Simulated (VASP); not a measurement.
Level of theory: MS2 meta-GGA, VASP's PBE PAW potentials (set 64) (plane waves; VASP).

The input files of a VASP run:

### KPOINTS_OPT
```
k-points along high-symmetry lines
10
Line-mode
Reciprocal
  0.000000   0.000000   0.000000 ! GAMMA
  0.500000   0.000000   0.500000 ! X

  0.500000   0.000000   0.500000 ! X
  0.625000   0.250000   0.625000 ! U

  0.375000   0.375000   0.750000 ! K
  0.000000   0.000000   0.000000 ! GAMMA

  0.000000   0.000000   0.000000 ! GAMMA
  0.500000   0.500000   0.500000 ! L

  0.500000   0.500000   0.500000 ! L
  0.500000   0.250000   0.750000 ! W

  0.500000   0.250000   0.750000 ! W
  0.500000   0.000000   0.500000 ! X
```

### KPOINTS
```
Automatic mesh
0
Gamma
7 7 7
0 0 0
```

**INCAR**
```
ALGO = Normal
EDIFF = 1E-7
ENCUT = 520
ISIF = 2
ISMEAR = -5
LASPH = T
LCHARG = F
LEFG = T
LMAXMIX = 4
LMIXTAU = T
LORBIT = 11
LREAL = F
LWAVE = F
METAGGA = MS2
NEDOS = 601
NELM = 100
PREC = Accurate
SYSTEM = Mg2Ge
```

### POSCAR
```
Mg2Ge
1
   -0.0000000000     3.1792194842     3.1792194842
    3.1792194842     0.0000000000     3.1792194842
    3.1792194842     3.1792194842     0.0000000000
Mg Ge
2 1
Direct
  0.2500000000   0.2500000000   0.2500000000
  0.7500000000   0.7500000000   0.7500000000
  0.0000000000   0.0000000000   0.0000000000
```

POTCAR, in this order: Mg Ge_d (PBE.64 set). Program: vasp_std.

**Question.** Estimate the energy per atom (σ→0), band gap (over mesh and band path).

**Answer.** 
```json
{
 "energy per atom (σ→0)": "-5.569 eV/atom",
 "band gap (over mesh and band path)": "0.27 eV"
}
```

File OSZICAR:
```
...
DAV:  22    -0.167061811754E+02    0.62705E-05   -0.40678E-07   530   0.834E-03    0.465E-04
DAV:  23    -0.167061817703E+02   -0.59493E-06   -0.87442E-08   385   0.454E-03    0.192E-04
DAV:  24    -0.167061815267E+02    0.24363E-06   -0.36631E-08   300   0.232E-03    0.119E-04
DAV:  25    -0.167061816088E+02   -0.82064E-07   -0.38879E-09   270   0.986E-04
   1 F= -.16706182E+02 E0= -.16706182E+02  d E =0.000000E+00
       N       E                     dE             ncg
       N       E                     dE             ncg
       N       E                     dE             ncg
```

The compound is Mg2Ge in the antifluorite structure. It was relaxed first.
